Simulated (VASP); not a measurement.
All values below come from LDA (Ceperley-Alder, Perdew-Zunger), VASP's LDA PAW potentials (set 64) (plane waves; VASP).

A VASP calculation is set up with these files.

### KPOINTS
```
Regular mesh
0
G
 9 9 9
0 0 0
```

File POSCAR:
```
Be2C
1.0
  0.0000000000   2.1360671426   2.1360671426
  2.1360671426   0.0000000000   2.1360671426
  2.1360671426   2.1360671426   0.0000000000
Be C
2 1
Direct
  0.2500000000   0.2500000000   0.2500000000
  0.7500000000   0.7500000000   0.7500000000
  0.0000000000   0.0000000000   0.0000000000
```

**INCAR**
```
ALGO = Normal
EDIFF = 1E-6
EDIFFG = -0.02
ENCUT = 620
IBRION = 2
ISIF = 3
ISMEAR = 0
LASPH = T
LCHARG = F
LREAL = F
LWAVE = F
NELM = 100
NSW = 40
PREC = Accurate
SIGMA = 0.05
SYSTEM = Be2C
```

POTCAR, in this order: Be C (LDA.64 set). Program: vasp_std.

Problem. Predict the energy per atom (σ→0).

Solution. 
```json
{
 "energy per atom (σ→0)": "-6.478 eV/atom"
}
```

### OSZICAR
```
...
DAV:   5    -0.206705600631E+02   -0.10314E-05   -0.10315E-05   664   0.180E-02    0.560E+00
DAV:   6    -0.195303023842E+02    0.11403E+01   -0.45422E+00   576   0.121E+01    0.219E+00
DAV:   7    -0.194544033476E+02    0.75899E-01   -0.16190E-01   792   0.303E+00    0.126E+00
DAV:   8    -0.194331699571E+02    0.21233E-01   -0.15089E-02   568   0.116E+00    0.140E-01
DAV:   9    -0.194331746915E+02   -0.47344E-05   -0.83336E-05   816   0.978E-02    0.100E-01
DAV:  10    -0.194331797670E+02   -0.50755E-05   -0.28797E-05   688   0.430E-02    0.664E-03
DAV:  11    -0.194331791742E+02    0.59285E-06   -0.14795E-06   432   0.876E-03
   1 F= -.19433179E+02 E0= -.19433179E+02  d E =-.194332E+02
```

The compound is Be2C in the antifluorite structure. It was relaxed first.
